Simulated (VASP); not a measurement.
Level of theory: PBEsol GGA, VASP's PBE PAW potentials (set 64) (plane waves; VASP).

A VASP calculation is set up with these files.

**POSCAR**
```
BN
4.2054550
  0.6045896661   0.0000000000   0.0000000000
 -0.3022948331   0.5235900286   0.0000000000
  0.0000000000   0.0000000000   0.9999999899
B N
2 2
Cartesian
  0.3022951354   0.1745298350   1.0624999893
 -0.0000003023   0.3490601936   0.5624999943
  0.3022951354   0.1745298350   0.5624999943
 -0.0000003023   0.3490601936   0.0624999994
```

File KPOINTS:
```
Automatic mesh
0
Gamma
11 11 6
0 0 0
```

INCAR:
```
ALGO=Normal
DIPOL=0.123 0.137 0.151
EDIFF=1E-7
ENCUT=520
GGA=PS
ISIF=2
ISMEAR=0
LASPH=.True.
LCALCPOL=.True.
LCHARG=.False.
LREAL=.False.
LWAVE=.False.
NELM=100
PREC=Accurate
SIGMA=0.01
SYSTEM=BN
```

POTCAR, in this order: B N (PBE.64 set). Program: vasp_std.

Output

OUTCAR:
```
 ion  position               nearest neighbor table
   1  0.667  0.333  0.062-   4 1.47   4 1.47   4 1.47
   2  0.333  0.667  0.562-   3 1.47   3 1.47   3 1.47
   3  0.667  0.333  0.562-   2 1.47   2 1.47   2 1.47
   4  0.333  0.667  0.062-   1 1.47   1 1.47   1 1.47
  LATTYP: Found a hexagonal cell.
 ALAT       =     2.5425746344
 C/A-ratio  =     1.6540143604
 Subroutine PRICEL returns:
 Original cell was already a primitive cell.
 Subroutine GETGRP returns: Found 24 space group operations
The static configuration has the point symmetry C_3v.
 The point group associated with its full space group is D_6h.
The dynamic configuration has the point symmetry C_3v.
 Subroutine INISYM returns: Found 24 space group operations
 Subroutine IBZKPT returns following result:
 Found     64 irreducible k-points:

 Following reciprocal coordinates:
            Coordinates               Weight
  0.000000  0.000000  0.000000      1.000000
  0.090909  0.000000  0.000000      6.000000
  0.181818  0.000000  0.000000      6.000000
  0.272727  0.000000  0.000000      6.000000
  0.363636  0.000000  0.000000      6.000000
  0.454545  0.000000  0.000000      6.000000
  0.090909  0.090909  0.000000      6.000000
  0.181818  0.090909  0.000000     12.000000
  0.272727  0.090909  0.000000     12.000000
  0.363636  0.090909  0.000000     12.000000
  0.454545  0.090909  0.000000      6.000000
  0.181818  0.181818  0.000000      6.000000
  0.272727  0.181818  0.000000     12.000000
  0.363636  0.181818  0.000000     12.000000
  0.272727  0.272727  0.000000      6.000000
  0.363636  0.272727  0.000000      6.000000
  0.000000  0.000000  0.166667      2.000000
  0.090909  0.000000  0.166667     12.000000
  0.181818  0.000000  0.166667     12.000000
  0.272727  0.000000  0.166667     12.000000
...
```

OSZICAR:
```
       N       E                     dE             d eps       ncg     rms          rms(c)
DAV:   1     0.500448343214E+02    0.50045E+02   -0.87799E+03  1536   0.130E+03
DAV:   2    -0.344675335221E+02   -0.84512E+02   -0.78899E+02  2116   0.277E+02
DAV:   3    -0.373447647100E+02   -0.28772E+01   -0.28602E+01  1996   0.512E+01
DAV:   4    -0.373631192018E+02   -0.18354E-01   -0.18347E-01  1792   0.413E+00
DAV:   5    -0.373633599599E+02   -0.24076E-03   -0.24069E-03  1928   0.402E-01    0.107E+01
DAV:   6    -0.349966927682E+02    0.23667E+01   -0.60593E+00  1808   0.206E+01    0.493E+00
DAV:   7    -0.348111613318E+02    0.18553E+00   -0.36340E-01  1812   0.553E+00    0.292E+00
DAV:   8    -0.347671373182E+02    0.44024E-01   -0.80302E-02  1740   0.258E+00    0.262E-01
DAV:   9    -0.347658363142E+02    0.13010E-02   -0.36987E-03  1784   0.610E-01    0.120E-01
DAV:  10    -0.347659053250E+02   -0.69011E-04   -0.26266E-04  1812   0.162E-01    0.214E-02
DAV:  11    -0.347659064265E+02   -0.11015E-05   -0.37682E-05  1852   0.551E-02    0.105E-02
DAV:  12    -0.347659066555E+02   -0.22901E-06   -0.44322E-06  1800   0.207E-02    0.130E-03
DAV:  13    -0.347659067154E+02   -0.59970E-07   -0.64978E-08  1136   0.294E-03
   1 F= -.34765907E+02 E0= -.34765907E+02  d E =-.529870E-90
```

OUTCAR:
```
------------------------ aborting loop because EDIFF is reached ----------------------------------------
  FORCE on cell =-STRESS in cart. coord.  units (eV):
  Direction    XX          YY          ZZ          XY          YZ          ZX
  --------------------------------------------------------------------------------------
  Total        0.9804477      0.9804478     10.0681990      0.0000000      0.0000000      0.0000000
  in kB       66.7181445     66.7181493    685.1273754      0.0000000      0.0000000      0.0000000
  external PRESSURE =     272.8545564 kB  Pullay stress =       0.0000000 kB
  volume of cell :       23.54
      direct lattice vectors                 reciprocal lattice vectors
     2.542574634  0.000000000  0.000000000     0.393302122  0.227073078  0.000000000
    -1.271287317  2.201934304  0.000000000     0.000000000  0.454146156  0.000000000
     0.000000000  0.000000000  4.205454958     0.000000000  0.000000000  0.237786401
 POSITION                                       TOTAL-FORCE (eV/Angst)
 -----------------------------------------------------------------------------------
      1.27129      0.73398      0.26284         0.000000     -0.000000      0.000000
     -0.00000      1.46796      2.36557         0.000000      0.000000      0.000000
      1.27129      0.73398      2.36557         0.000000     -0.000000     -0.000000
     -0.00000      1.46796      0.26284        -0.000000      0.000000      0.000000
 -----------------------------------------------------------------------------------
    total drift:                                0.000219     -0.000126      0.000150
  FREE ENERGIE OF THE ION-ELECTRON SYSTEM (eV)
  ---------------------------------------------------
  free  energy   TOTEN  =       -34.7659067154 eV

  energy  without entropy=      -34.7659067154  energy(sigma->0) =      -34.76590672

            Ionic dipole moment: p[ion]=(    -2.21713    -4.82664    10.86690 ) |e| Angst

 Total electronic dipole moment: p[elc]=(    -0.00000    -0.00001    -4.20545 ) |e| Angst
```
(Selected blocks of OUTCAR.)

The structure comes from a computed database's BN entry (P6_3mc); how it stands against other phases isn't given here. It was relaxed first. The relaxed cell has space group P6_3/mmc.
